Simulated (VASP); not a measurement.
# PbIBr (P1) in VASP: single point with PBE

Aim: the single point of PbIBr with PBE.

Program: VASP 6.6.1. These are calculated values, not measurements. Logs are shortened: lines on timing, memory, paths and dates and some standing lists are left out, and cuts for length are marked.

## (1) The cell of the first run

The typed cell holds 12 atoms: a = 4.409 Å, b = 8.675 Å, c = 10.602 Å, α = 91.77°, β = 91.35°, γ = 89.11°.

## (2) Single point, PBE

The input, INCAR:

```
SYSTEM = PbIBr
PREC = Accurate ; ENCUT = 500
EDIFF = 1E-6 ; ISMEAR = -1
SIGMA = 0.15 ; LREAL = .FALSE.
LASPH = .TRUE. ; NELM = 120
ALGO = Normal ; ISIF = 2
LWAVE = .FALSE. ; LCHARG = .FALSE.
GGA = PE ; NBANDS = 68
GGA_COMPAT = .FALSE.
```

The input, KPOINTS:

```
Automatic mesh
0
G
  3 1 1
  0 0 0
```

The input, POSCAR:

```
PbIBr
1.0
   -0.0337630000     -4.4087720000      0.0516520000
   -8.6732650000     -0.0669320000      0.1340370000
    0.1628020000      0.1243690000    -10.5996020000
Pb I Br
4 4 4
Direct
    0.5921480000      0.1801710000      0.9538770000
    0.1003240000      0.4642090000      0.6498030000
    0.1020100000      0.9743930000      0.4630700000
    0.6255840000      0.6692290000      0.1456260000
    0.1205900000      0.3127290000      0.1259990000
    0.6034110000      0.8250620000      0.6202210000
    0.5950900000      0.3091950000      0.4785590000
    0.0974860000      0.8219720000      0.9821280000
    0.6133960000      0.9753580000      0.2555470000
    0.0933620000      0.6606620000      0.3517180000
    0.6091050000      0.4682880000      0.8521530000
    0.1078210000      0.1535580000      0.7475030000
```

Potentials or basis: VASP PAW PBE potentials, release 64 (Pb_d, I, Br).

On the command line:

```sh
$ cat potpaw_PBE.64/Pb_d/POTCAR potpaw_PBE.64/I/POTCAR potpaw_PBE.64/Br/POTCAR > POTCAR
$ mpirun -np 1 vasp_std > vasp.out
```

OUTCAR:

```text
SYSTEM = PbIBr
   PREC = Accurate
   ENCUT = 500
   EDIFF = 1E-6
   ISMEAR = -1
   LREAL = .FALSE.
   LASPH = .TRUE.
   NELM = 120
   ISIF = 2
   GGA = PE

 ion  position               nearest neighbor table
   1  0.592  0.180  0.954-  11 2.76   5 2.99  12 3.03   5 3.14  12 3.19   8 3.81   8 3.85
   2  0.100  0.464  0.650-  12 2.92  11 3.07  11 3.08   7 3.13   7 3.13   6 3.81
   3  0.102  0.974  0.463-  10 2.93   6 3.04   9 3.04   6 3.11   9 3.19  12 3.35   7 3.64   7 3.65

   4  0.626  0.669  0.146-   9 2.87  10 2.97   8 3.08   8 3.17  10 3.25   5 3.76   5 3.84
   5  0.121  0.313  0.126-   1 2.99   1 3.14   4 3.76   4 3.84
   6  0.603  0.825  0.620-   3 3.04   3 3.11   2 3.81
   7  0.595  0.309  0.479-   2 3.13   2 3.13   3 3.64   3 3.65
   8  0.097  0.822  0.982-   4 3.08   4 3.17   1 3.81   1 3.85
   9  0.613  0.975  0.256-   4 2.87   3 3.04   3 3.19
  10  0.093  0.661  0.352-   3 2.93   4 2.97   4 3.25
  11  0.609  0.468  0.852-   1 2.76   2 3.07   2 3.08
  12  0.108  0.154  0.748-   2 2.92   1 3.03   1 3.19   3 3.35

  LATTYP: Found a triclinic cell.
 ALAT       =    12.4656195935
 B/A-ratio  =     0.3537091596
 C/A-ratio  =     1.6084610083
 COS(alpha) =     0.0009998285
 COS(beta)  =     0.5914650844
 COS(gamma) =     0.7182409035

  Lattice vectors:

 A1 = (   8.7407910000,   8.8844760000,  -0.2373410000)
 A2 = (   0.0337630000,   4.4087720000,  -0.0516520000)
 A3 = (  17.1837280000,   0.0094950000,  10.3315280000)

Analysis of symmetry for initial positions (statically):
=====================================================================
 Subroutine PRICEL returns:
 Original cell was already a primitive cell.

 Routine SETGRP: Setting up the symmetry group for a
 triclinic supercell.

 Subroutine GETGRP returns: Found  1 space group operations
 (whereof  1 operations were pure point group operations)
 out of a pool of  2 trial point group operations.

The static configuration has the point symmetry C_1 .

Analysis of symmetry for dynamics (positions and initial velocities):
=====================================================================
 Subroutine PRICEL returns:
 Original cell was already a primitive cell.

 Routine SETGRP: Setting up the symmetry group for a
 triclinic supercell.

 Subroutine GETGRP returns: Found  1 space group operations
 (whereof  1 operations were pure point group operations)
 out of a pool of  2 trial point group operations.

The dynamic configuration has the point symmetry C_1 .

 Subroutine INISYM returns: Found  1 space group operations
 (whereof  1 operations are pure point group operations),
 and found     1 'primitive' translations

----------------------------------------------------------------------------------------

                                     Primitive cell

  volume of cell :     405.1376

  direct lattice vectors                    reciprocal lattice vectors
    -0.033763000 -4.408772000  0.051652000     0.001709993 -0.226864503 -0.002635620
    -8.673265000 -0.066932000  0.134037000    -0.115330710  0.000862584 -0.001761273
     0.162802000  0.124369000-10.599602000    -0.001450079 -0.001094606 -0.094378281

  length of vectors
     4.409203830  8.674558869 10.601581707     0.226886256  0.115347383  0.094395766

  position of ions in fractional coordinates (direct lattice)
     0.592148000  0.180171000  0.953877000
     0.100324000  0.464209000  0.649803000
     0.102010000  0.974393000  0.463070000
     0.625584000  0.669229000  0.145626000
     0.120590000  0.312729000  0.125999000
     0.603411000  0.825062000  0.620221000
     0.595090000  0.309195000  0.478559000
     0.097486000  0.821972000  0.982128000
     0.613396000  0.975358000  0.255547000
     0.093362000  0.660662000  0.351718000
     0.609105000  0.468288000  0.852153000
     0.107821000  0.153558000  0.747503000

  ion indices of the primitive-cell ions
   primitive index   ion index
                 1           1
                 2           2
                 3           3
                 4           4
                 5           5
                 6           6
                 7           7
                 8           8
                 9           9
                10          10
                11          11
                12          12

----------------------------------------------------------------------------------------

 KPOINTS: Automatic mesh

Automatic generation of k-mesh.
 Grid dimensions read from file:
 generate k-points for:    3    1    1

 Generating k-lattice:

  Cartesian coordinates                     Fractional coordinates (reciprocal lattice)
     0.000569998 -0.075621501 -0.000878540     0.333333333 -0.000000000 -0.000000000
    -0.115330710  0.000862584 -0.001761273     0.000000000  1.000000000  0.000000000
    -0.001450079 -0.001094606 -0.094378281     0.000000000  0.000000000  1.000000000

  Length of vectors
     0.075628752  0.115347383  0.094395766

  Shift w.r.t. Gamma in fractional coordinates (k-lattice)
     0.000000000  0.000000000  0.000000000

 Subroutine IBZKPT returns following result:
 ===========================================

 Found      2 irreducible k-points:

 Following reciprocal coordinates:
            Coordinates               Weight
  0.000000  0.000000  0.000000      1.000000
  0.333333  0.000000  0.000000      2.000000
   k-points           NKPTS =      2   k-points in BZ     NKDIM =      2   number of bands    NBANDS=     68
   number of dos      NEDOS =    301   number of ions     NIONS =     12
   total plane-waves  NPLWV = 163840
   dimension x,y,z NGX =    32 NGY =   64 NGZ =   80
   dimension x,y,z NGXF=    64 NGYF=  128 NGZF=  160
   ions per type =               4   4   4
   NGX,Y,Z   is equivalent  to a cutoff of  12.07, 12.27, 12.54 a.u.
   NGXF,Y,Z  is equivalent  to a cutoff of  24.13, 24.53, 25.09 a.u.
 SYSTEM =  PbIBr
   PREC   = accura    normal or accurate (medium, high low for compatibility)
   ISTART =      0    job   : 0-new  1-cont  2-samecut
   ICHARG =      2    charge: 1-file 2-atom 10-const
   ISPIN  =      1    spin polarized calculation?
   LNONCOLLINEAR =      F non collinear calculations
   LSORBIT =      F    spin-orbit coupling
   LASPH  =      T    aspherical Exc in radial PAW
   ENCUT  =  500.0 eV  36.75 Ry    6.06 a.u.   8.04 15.82 19.33*2*pi/ulx,y,z
   NELM   =    120;   NELMIN=  2; NELMDL= -5     # of ELM steps
   EDIFF  = 0.1E-05   stopping-criterion for ELM
   LREAL  =      F    real-space projection
   EDIFFG = 0.1E-04   stopping-criterion for IOM
   NSW    =      0    number of steps for IOM
   IBRION =     -1    ionic relax: 0-MD 1-quasi-New 2-CG
   NFREE  =      0    steps in history (QN), initial steepest desc. (CG)
   ISIF   =      2    stress and relaxation
   ISYM   =      2    0-nonsym 1-usesym 2-fastsym
   POTIM  = 0.5000    time-step for ionic-motion
   TEBEG  =    0.0;   TEEND  =   0.0 temperature during run
   PSTRESS=    0.0 pullay stress
   NELECT =     112.0000    total number of electrons
   NUPDOWN=      -1.0000    fix difference up-down
   EMIN   =  10.00;   EMAX   =-10.00  energy-range for DOS
   EFERMI =   0.00;   METHOD = LEGACY
   ISMEAR =    -1;   SIGMA  =   0.15  broadening in eV -4-tet -1-fermi 0-gaus
   EFERMI_NEDOS =   21; number of points for ismear=-14 and -15
   IALGO  =     38    algorithm
   IMIX   =      4    mixing-type and parameters
     AMIX     =   0.40;   BMIX     =  1.00
     AMIX_MAG =   1.60;   BMIX_MAG =  1.00
  volume/ion in A,a.u.               =      33.76       227.83
  Fermi-wavevector in a.u.,A,eV,Ry     =   1.066465  2.015327 15.474557  1.137348
  Thomas-Fermi vector in A             =   2.202050
   LORBIT       =      0    0 simple, 1 ext, 2 COOP (PROOUT), +10 PAW based schemes
   GGA     = PE    functional components
   LHFCALC =     F    Hartree Fock is set to
   AEXX    =    0.0000 exact exchange contribution
   IVDW    =     0    specifies the selected vdW correction
   LEPSILON=     F    determine dielectric tensor
   LRPA    =     F    only Hartree local field effects (RPA)
 non-spin polarized calculation
  energy-cutoff  :      500.00
  volume of cell :      405.14
 maximum number of plane-waves:     10297
   NGX = 17   NGY = 31   NGZ = 39

 number of electron     112.0000006 magnetization

 Free energy of the ion-electron system (eV)
  ---------------------------------------------------
  ext. energy  EPLUGINS =         0.00000000
  ---------------------------------------------------
  free energy    TOTEN  =       -35.48114123 eV

  energy without entropy =      -35.48055520  energy(sigma->0) =      -35.48084821

 E-fermi :   4.3949     XC(G=0):  -8.8189

 val. band max:        2.9106475867   @ k =   0.3333   0.0000   0.0000
 cond. band min:       5.7033701858   @ k =   0.0000   0.0000   0.0000
 fundamental gap:      2.7927225991
 Fermi energy:         4.3949252541

 k-point     1 :       0.0000    0.0000    0.0000
  band No.  band energies     occupation
      1     -13.1924      2.00000
      2     -13.1398      2.00000
      3     -13.1347      2.00000
      4     -13.1314      2.00000
      5     -13.1119      2.00000
      6     -13.0311      2.00000
[... 60 lines left out ...]
     67       7.5811      0.00000
     68       8.0245      0.00000

 k-point     2 :       0.3333    0.0000    0.0000
  band No.  band energies     occupation
      1     -13.2007      2.00000
      2     -13.1726      2.00000
      3     -13.1265      2.00000
      4     -13.1241      2.00000
      5     -13.1140      2.00000
      6     -13.0116      2.00000
[... 60 lines left out ...]
     67       7.9754      0.00000
     68       8.1455      0.00000

------------------------ aborting loop because EDIFF is reached ----------------------------------------

  FORCE on cell =-STRESS in cart. coord.  units (eV):
  Direction    XX          YY          ZZ          XY          YZ          ZX
  --------------------------------------------------------------------------------------
  -------------------------------------------------------------------------------------
  Total        9.7186648      9.1794652      7.5722199     -0.9803791      1.1786025      0.2591039
  in kB       38.4339180     36.3015720     29.9454795     -3.8770563      4.6609603      1.0246652
  external PRESSURE =      34.8936565 kB  Pullay stress =       0.0000000 kB

 VOLUME and BASIS-vectors are now :
 -----------------------------------------------------------------------------
  energy-cutoff  :      500.00
  volume of cell :      405.14
      direct lattice vectors                 reciprocal lattice vectors
    -0.033763000 -4.408772000  0.051652000     0.001709993 -0.226864503 -0.002635620
    -8.673265000 -0.066932000  0.134037000    -0.115330710  0.000862584 -0.001761273
     0.162802000  0.124369000-10.599602000    -0.001450079 -0.001094606 -0.094378281

 POSITION                                       TOTAL-FORCE (eV/Angst)
 -----------------------------------------------------------------------------------
     -1.42737     -2.50407    -10.05598         1.081329     -0.272889     -0.014278
     -3.92381     -0.39256     -6.82025        -0.204058      0.026339      0.125226
     -8.37922     -0.45737     -4.77248        -0.219735      0.057689      0.283995
     -5.80181     -2.78474     -1.42156         0.174319      0.175509     -0.046719
     -2.69594     -0.53692     -1.28739        -0.414328      0.236620     -0.601800
     -7.07538     -2.63839     -6.43234         0.522031     -0.202368     -0.665185
     -2.62391     -2.58479     -5.00035        -0.017895     -0.031385      0.338519
     -6.97258     -0.36266    -10.29496        -0.115211     -0.021031      0.471295
     -8.43864     -2.73782     -2.54628        -0.202747      0.248896      0.173666
     -5.67599     -0.41209     -3.63470         0.234967     -0.307126     -0.197109
     -3.94342     -2.61077     -8.93825        -0.802433     -0.004924      0.004041
     -1.21379     -0.39267     -7.89708        -0.036238      0.094671      0.128348
 -----------------------------------------------------------------------------------
    total drift:                                0.000142     -0.000094      0.000505

  FREE ENERGIE OF THE ION-ELECTRON SYSTEM (eV)
  ---------------------------------------------------
  free  energy   TOTEN  =       -35.4811412274 eV

  energy  without entropy=      -35.4805551954  energy(sigma->0) =      -35.48084821
```

It took 3.1 min on 1 thread of Intel Xeon 8481C, shared host; peak memory 0.4 GiB.

What came out:

```
Free energy            : -35.4811 eV
Pressure               : 3.5 GPa
Largest force          : 1.115 eV/Å
Band gap on the k mesh : 2.79 eV (least direct gap 2.86 eV)
```

Forces in eV/Å, atoms in the order of the input:
```
Pb   1.081 -0.273 -0.014
Pb  -0.204  0.026  0.125
Pb  -0.220  0.058  0.284
Pb   0.174  0.176 -0.047
I   -0.414  0.237 -0.602
I    0.522 -0.202 -0.665
I   -0.018 -0.031  0.339
I   -0.115 -0.021  0.471
Br  -0.203  0.249  0.174
Br   0.235 -0.307 -0.197
Br  -0.802 -0.005  0.004
Br  -0.036  0.095  0.128
```

Levels at points of the mesh, in eV from the valence-band top:
| k point | band 54 | band 55 | band 56 | band 57 | band 58 | band 59 |
| --- | --- | --- | --- | --- | --- | --- |
| (0.00, 0.00, 0.00) | -0.32 | -0.20 | -0.07 | 2.79 | 3.19 | 3.22 |

Caveat: the k points lie up to 0.72 Å⁻¹ apart; spin-orbit coupling is left out, which moves the levels of the heavy elements; forces of over 1 eV/Å act on the atoms, so gaps and moduli don't describe the material at rest. A k mesh can miss the band edges.
